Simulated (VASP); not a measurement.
# CdHgSe2 (P-4m2) in VASP: relaxation of cell and atoms with r2SCAN

Aim: the relaxation of cell and atoms of CdHgSe2 with r2SCAN.

Program: VASP 6.6.1. These are calculated values, not measurements. Logs are shortened: lines on timing, memory, paths and dates and some standing lists are left out, and cuts for length are marked.

### Step 1. Starting point

Symmetry: P-4m2, No. 115, tetragonal system. The conventional cell has a = 4.408 Å, b = 4.408 Å, c = 6.216 Å, α = 90.00°, β = 90.00°, γ = 90.00°. Cd (site symmetry -4m2) has 4 Se at 2.69 Å as nearest neighbours. Around Se (site symmetry 2mm) lie 2 Cd at 2.69 Å and 2 Hg at 2.71 Å. Hg (site symmetry -4m2) has 4 Se at 2.71 Å as nearest neighbours.

The cell was built by a generator and needn't be a form met in nature.

### Step 2. Relaxation of cell and atoms, r2SCAN

POSCAR reads:

```
CdHgSe2
1.0
    4.4082015458      0.0000000000      0.0000000000
    0.0000000000      4.4082015458      0.0000000000
    0.0000000000      0.0000000000      6.2157527039
Cd Se Hg
1 2 1
Direct
    0.0000000000      0.0000000000      0.0000000000
    0.0000000000      0.5000000000      0.2466926091
    0.5000000000      0.0000000000      0.7533073909
    0.5000000000      0.5000000000      0.5000000000
```

INCAR.step1 reads:

```
PREC = Accurate ; ENCUT = 600
ISMEAR = -1 ; SIGMA = 0.02
LREAL = False ; LASPH = True
NELM = 100 ; GGA = PE
ALGO = Normal ; EDIFF = 1E-4
LWAVE = True ; LCHARG = False
```

INCAR.step2 reads:

```
PREC = Accurate ; ENCUT = 600
EDIFF = 1E-7 ; ISMEAR = -1
SIGMA = 0.02 ; LREAL = False
LASPH = True ; NELM = 100
ALGO = Normal ; ISIF = 3
LWAVE = False ; LCHARG = False
METAGGA = R2SCAN ; LMIXTAU = True
IBRION = 2 ; NSW = 80
EDIFFG = -0.005 ; ISTART = 1
```

KPOINTS reads:

```
Automatic mesh
0
Gamma
  6 6 4
```

Potentials or basis: VASP PAW PBE potentials, release 64 (Cd, Se, Hg).

Started as:

```sh
cat potpaw_PBE.64/Cd/POTCAR potpaw_PBE.64/Se/POTCAR potpaw_PBE.64/Hg/POTCAR > POTCAR
cp INCAR.step1 INCAR
mpirun -np 1 vasp_std > vasp.out
cp INCAR.step2 INCAR
mpirun -np 1 vasp_std > vasp.out
```

OUTCAR:

```text
PREC = Accurate
   ENCUT = 600
   EDIFF = 1E-7
   ISMEAR = -1
   LREAL = False
   LASPH = True
   NELM = 100
   ISIF = 3
   METAGGA = R2SCAN
   IBRION = 2
   NSW = 80
   EDIFFG = -0.005
   ISTART = 1

 ion  position               nearest neighbor table
   1  0.000  0.000  0.000-   2 2.69   3 2.69   2 2.69   3 2.69
   2  0.000  0.500  0.247-   1 2.69   1 2.69   4 2.71   4 2.71
   3  0.500  0.000  0.753-   1 2.69   1 2.69   4 2.71   4 2.71
   4  0.500  0.500  0.500-   2 2.71   3 2.71   3 2.71   2 2.71

  LATTYP: Found a simple tetragonal cell.
 ALAT       =     4.4082015458
 C/A-ratio  =     1.4100427667

  Lattice vectors:

 A1 = (   4.4082015458,   0.0000000000,   0.0000000000)
 A2 = (   0.0000000000,   4.4082015458,   0.0000000000)
 A3 = (   0.0000000000,   0.0000000000,   6.2157527039)

Analysis of symmetry for initial positions (statically):
=====================================================================
 Subroutine PRICEL returns:
 Original cell was already a primitive cell.

 Routine SETGRP: Setting up the symmetry group for a
 simple tetragonal supercell.

 Subroutine GETGRP returns: Found  8 space group operations
 (whereof  8 operations were pure point group operations)
 out of a pool of 16 trial point group operations.

The static configuration has the point symmetry D_2d.

Analysis of symmetry for dynamics (positions and initial velocities):
=====================================================================
 Subroutine PRICEL returns:
 Original cell was already a primitive cell.

 Routine SETGRP: Setting up the symmetry group for a
 simple tetragonal supercell.

 Subroutine GETGRP returns: Found  8 space group operations
 (whereof  8 operations were pure point group operations)
 out of a pool of 16 trial point group operations.

The dynamic configuration has the point symmetry D_2d.

 Subroutine INISYM returns: Found  8 space group operations
 (whereof  8 operations are pure point group operations),
 and found     1 'primitive' translations

----------------------------------------------------------------------------------------

                                     Primitive cell

  volume of cell :     120.7860

  direct lattice vectors                    reciprocal lattice vectors
     4.408201546  0.000000000  0.000000000     0.226849882  0.000000000  0.000000000
     0.000000000  4.408201546  0.000000000     0.000000000  0.226849882  0.000000000
     0.000000000  0.000000000  6.215752704     0.000000000  0.000000000  0.160881561

  length of vectors
     4.408201546  4.408201546  6.215752704     0.226849882  0.226849882  0.160881561

  position of ions in fractional coordinates (direct lattice)
     0.000000000  0.000000000  0.000000000
     0.000000000  0.500000000  0.246692609
     0.500000000  0.000000000  0.753307391
     0.500000000  0.500000000  0.500000000

  ion indices of the primitive-cell ions
   primitive index   ion index
                 1           1
                 2           2
                 3           3
                 4           4

----------------------------------------------------------------------------------------

 KPOINTS: Automatic mesh

Automatic generation of k-mesh.
 Grid dimensions read from file:
 generate k-points for:    6    6    4

 Generating k-lattice:

  Cartesian coordinates                     Fractional coordinates (reciprocal lattice)
     0.037808314  0.000000000  0.000000000     0.166666667  0.000000000  0.000000000
     0.000000000  0.037808314  0.000000000     0.000000000  0.166666667  0.000000000
     0.000000000  0.000000000  0.040220390     0.000000000  0.000000000  0.250000000

  Length of vectors
     0.037808314  0.037808314  0.040220390

  Shift w.r.t. Gamma in fractional coordinates (k-lattice)
     0.000000000  0.000000000  0.000000000

 Subroutine IBZKPT returns following result:
 ===========================================

 Found     30 irreducible k-points:

 Following reciprocal coordinates:
            Coordinates               Weight
  0.000000  0.000000  0.000000      1.000000
  0.166667  0.000000  0.000000      4.000000
  0.333333  0.000000  0.000000      4.000000
  0.500000  0.000000  0.000000      2.000000
  0.166667  0.166667  0.000000      4.000000
  0.333333  0.166667  0.000000      8.000000
[... 16 lines left out ...]
  0.333333  0.000000  0.500000      4.000000
  0.500000  0.000000  0.500000      2.000000
 [... further k-points ...]
   k-points           NKPTS =     30   k-points in BZ     NKDIM =     30   number of bands    NBANDS=     22
   number of dos      NEDOS =    301   number of ions     NIONS =      4
   total plane-waves  NPLWV =  64800
   dimension x,y,z NGX =    36 NGY =   36 NGZ =   50
   dimension x,y,z NGXF=    72 NGYF=   72 NGZF=  100
   ions per type =               1   2   1
   NGX,Y,Z   is equivalent  to a cutoff of  13.58, 13.58, 13.37 a.u.
   NGXF,Y,Z  is equivalent  to a cutoff of  27.15, 27.15, 26.75 a.u.
 SYSTEM =  unknown system
   PREC   = accura    normal or accurate (medium, high low for compatibility)
   ISTART =      1    job   : 0-new  1-cont  2-samecut
   ICHARG =      0    charge: 1-file 2-atom 10-const
   ISPIN  =      1    spin polarized calculation?
   LNONCOLLINEAR =      F non collinear calculations
   LSORBIT =      F    spin-orbit coupling
   LASPH  =      T    aspherical Exc in radial PAW
   ENCUT  =  600.0 eV  44.10 Ry    6.64 a.u.   8.80  8.80 12.41*2*pi/ulx,y,z
   NELM   =    100;   NELMIN=  2; NELMDL=  0     # of ELM steps
   EDIFF  = 0.1E-06   stopping-criterion for ELM
   LREAL  =      F    real-space projection
   EDIFFG = -.5E-02   stopping-criterion for IOM
   NSW    =     80    number of steps for IOM
   IBRION =      2    ionic relax: 0-MD 1-quasi-New 2-CG
   NFREE  =      1    steps in history (QN), initial steepest desc. (CG)
   ISIF   =      3    stress and relaxation
   ISYM   =      2    0-nonsym 1-usesym 2-fastsym
   POTIM  = 0.5000    time-step for ionic-motion
   TEBEG  =    0.0;   TEEND  =   0.0 temperature during run
   PSTRESS=    0.0 pullay stress
   NELECT =      36.0000    total number of electrons
   NUPDOWN=      -1.0000    fix difference up-down
   EMIN   =  10.00;   EMAX   =-10.00  energy-range for DOS
   EFERMI =   0.00;   METHOD = LEGACY
   ISMEAR =    -1;   SIGMA  =   0.02  broadening in eV -4-tet -1-fermi 0-gaus
   EFERMI_NEDOS =   21; number of points for ismear=-14 and -15
   IALGO  =     38    algorithm
   IMIX   =      4    mixing-type and parameters
     AMIX     =   0.40;   BMIX     =  1.00
     AMIX_MAG =   1.60;   BMIX_MAG =  1.00
  volume/ion in A,a.u.               =      30.20       203.78
  Fermi-wavevector in a.u.,A,eV,Ry     =   1.093545  2.066501 16.270410  1.195841
  Thomas-Fermi vector in A             =   2.229833
   LORBIT       =      0    0 simple, 1 ext, 2 COOP (PROOUT), +10 PAW based schemes
   METAGGA = R2SCAN    functional components
   LHFCALC =     F    Hartree Fock is set to
   AEXX    =    0.0000 exact exchange contribution
   IVDW    =     0    specifies the selected vdW correction
   LEPSILON=     F    determine dielectric tensor
   LRPA    =     F    only Hartree local field effects (RPA)
 conjugate gradient relaxation of ions
 non-spin polarized calculation
  energy-cutoff  :      600.00
  volume of cell :      120.79
 maximum number of plane-waves:      4088
 NGX is ok and might be reduce to    36
   NGX = 17   NGY = 17   NGZ = 25

--------------------------------------- Ionic step        1  -------------------------------------------

 number of electron      36.0000003 magnetization

 Free energy of the ion-electron system (eV)
  ---------------------------------------------------
  ext. energy  EPLUGINS =         0.00000000
  ---------------------------------------------------
  free energy    TOTEN  =      -100.02750750 eV

  energy without entropy =     -100.02717144  energy(sigma->0) =     -100.02733947

------------------------ aborting loop because EDIFF is reached ----------------------------------------

  FORCE on cell =-STRESS in cart. coord.  units (eV):
  Direction    XX          YY          ZZ          XY          YZ          ZX
  --------------------------------------------------------------------------------------
  -------------------------------------------------------------------------------------
  Total       -1.0459451     -1.0459451     -1.0622904      0.0000000      0.0000000      0.0000000
  in kB      -13.8740368    -13.8740368    -14.0908512      0.0000000      0.0000000      0.0000000
  external PRESSURE =     -13.9463083 kB  Pullay stress =       0.0000000 kB
[... 213 lines left out ...]
  energy  without entropy=     -100.0432284861  energy(sigma->0) =     -100.04329904

--------------------------------------- Ionic step        7  -------------------------------------------

 number of electron      35.9999998 magnetization

 Free energy of the ion-electron system (eV)
  ---------------------------------------------------
  ext. energy  EPLUGINS =         0.00000000
  ---------------------------------------------------
  free energy    TOTEN  =      -100.04337596 eV

  energy without entropy =     -100.04323815  energy(sigma->0) =     -100.04330706

 E-fermi :   0.7763     XC(G=0):  -9.3386

 val. band max:        0.7006159660   @ k =   0.0000   0.0000   0.0000
 cond. band min:       0.8328953880   @ k =   0.0000   0.0000   0.0000
 fundamental gap:      0.1322794219
 Fermi energy:         0.7763183974

 k-point     1 :       0.0000    0.0000    0.0000
  band No.  band energies     occupation
      1     -12.5243      2.00000
      2     -11.9970      2.00000
      3      -7.5132      2.00000
      4      -7.5132      2.00000
      5      -7.3592      2.00000
      6      -7.3459      2.00000
[... 574 lines left out ...]
      6      -7.2150      2.00000
[... 14 lines left out ...]
     21       7.3936      0.00000
     22       7.4301      0.00000

 [... further k-points ...]

------------------------ aborting loop because EDIFF is reached ----------------------------------------

  FORCE on cell =-STRESS in cart. coord.  units (eV):
  Direction    XX          YY          ZZ          XY          YZ          ZX
  --------------------------------------------------------------------------------------
  -------------------------------------------------------------------------------------
  Total        0.0121704      0.0121704      0.0023579      0.0000000      0.0000000      0.0000000
  in kB        0.1663215      0.1663215      0.0322230      0.0000000      0.0000000      0.0000000
  external PRESSURE =       0.1216220 kB  Pullay stress =       0.0000000 kB
[... 19 lines left out ...]
  FREE ENERGIE OF THE ION-ELECTRON SYSTEM (eV)
  ---------------------------------------------------
  free  energy   TOTEN  =      -100.0433759568 eV

  energy  without entropy=     -100.0432381548  energy(sigma->0) =     -100.04330706

 reached required accuracy - stopping structural energy minimisation
```

Wall time 11 min (1 thread of Intel Xeon 6975P-C (Granite Rapids), shared host); peak memory 0.35 GiB.

Results:

```
Free energy                            : -100.0434 eV
Relaxed volume                         : 29.31 Å³/atom
Relaxed cell                           : a = 4.366 Å, b = 4.366 Å, c = 6.149 Å, α = 90.00°, β = 90.00°, γ = 90.00°
Space group after relaxing (to 0.05 Å) : P-4m2 (No. 115)
Energy gained by relaxing              : 4.0 meV/atom
Ionic steps                            : 7
Pressure after relaxing                : 0.0 GPa
Band gap on the k mesh                 : 0.13 eV, direct
```

Step by step:
```tsv
step	energy change (eV)	largest force (eV/Å)	pressure (GPa)	volume (Å³)
1	0.0000	0.0102	-1.39	120.79
2	-0.0145	0.0066	0.45	116.25
3	-0.0159	0.0078	0.01	117.25
4	-0.0158	0.0079	-0.03	117.32
5	-0.0159	0.0049	-0.02	117.32
6	-0.0159	0.0027	-0.02	117.32
7	-0.0159	0.0016	0.01	117.24
```

Final structure:
```yaml
crystal:
  lattice:
    - [4.36638, 0.00000, 0.00000]
    - [0.00000, 4.36638, 0.00000]
    - [0.00000, 0.00000, 6.14930]
  atoms:
    - { symbol: Cd, position: [0.00000, 0.00000, 0.00000] }
    - { symbol: Se, position: [0.00000, 0.50000, 0.24693] }
    - { symbol: Se, position: [0.50000, 0.00000, 0.75307] }
    - { symbol: Hg, position: [0.50000, 0.50000, 0.50000] }
```

Caveat: the PAW data sets were made with another functional, which shifts forces and pressure a little; spin-orbit coupling is left out, which moves the levels of the heavy elements. r2SCAN opens gaps a little over a GGA but as a rule still falls short of measured ones.
